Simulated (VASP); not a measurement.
A run of VASP 6.6.1 is set up as follows.

Contents of INCAR:

```
SYSTEM = AlCr2F4
PREC = Accurate
ENCUT = 520
EDIFF = 1E-7
ISMEAR = 1
SIGMA = 0.1024
LREAL = .FALSE.
LASPH = .TRUE.
NELM = 100
ALGO = Fast
ISIF = 2
LWAVE = .FALSE.
LCHARG = .FALSE.
GGA = PS
NBANDS = 68
```

KPOINTS

```
regular mesh
0
G
  7 7 7
  0 0 0
```

POSCAR

```
AlCr2F4
1.0
    0.0000000000      4.3149627500      4.3149627500
    4.3149627500      0.0000000000      4.3149627500
    4.3149627500      4.3149627500      0.0000000000
Al Cr F
2 4 8
Direct
    0.0000000000      0.0000000000      0.0000000000
    0.2500000000      0.2500000000      0.2500000000
    0.6250000000      0.6250000000      0.6250000000
    0.1250000000      0.6250000000      0.6250000000
    0.6250000000      0.6250000000      0.1250000000
    0.6250000000      0.1250000000      0.6250000000
    0.3760000000      0.3760000000      0.3760000000
    0.3780000000      0.8740000000      0.8740000000
    0.3760000000      0.3760000000      0.8720000000
    0.8740000000      0.3780000000      0.8740000000
    0.8720000000      0.3760000000      0.3760000000
    0.8740000000      0.8740000000      0.8740000000
    0.3760000000      0.8720000000      0.3760000000
    0.8740000000      0.8740000000      0.3780000000
```

Potentials or basis: VASP PAW PBE potentials, release 64 (Al, Cr_pv, F).

Launch:

```sh
$ cat potpaw_PBE.64/Al/POTCAR potpaw_PBE.64/Cr_pv/POTCAR potpaw_PBE.64/F/POTCAR > POTCAR
$ mpirun -np 1 vasp_std > vasp.out
```

Question: What does it give for the largest force?

Answer: 0.144 eV/Å.

Question: Predict the pressure.

Answer: 3.1 GPa.

Forces on the atoms (eV/Å):
```
Al   0.000  0.000  0.000
Al   0.000  0.000  0.000
Cr   0.000  0.000  0.000
Cr   0.000  0.000  0.000
Cr   0.000  0.000  0.000
Cr   0.000  0.000  0.000
F   -0.083 -0.083 -0.083
F    0.083 -0.083 -0.083
F    0.083  0.083 -0.083
F   -0.083  0.083 -0.083
F   -0.083  0.083  0.083
F    0.083  0.083  0.083
F    0.083 -0.083  0.083
F   -0.083 -0.083  0.083
```

Caveat: the PAW data sets were made with another functional, which shifts forces and pressure a little; the run has no spin polarisation; semilocal functionals often make such compounds metallic where correlation or magnetic order opens a gap, which also shifts bond lengths. Spin polarisation is off, so any magnetic state and its effect on volume and gap are missing.

Time and hardware: the PBEsol single point behind this (14 atoms in its input) took 11 min (wall time) on one MPI rank of AMD EPYC 7R13 (Zen 3). The host was shared, so the time is rough.
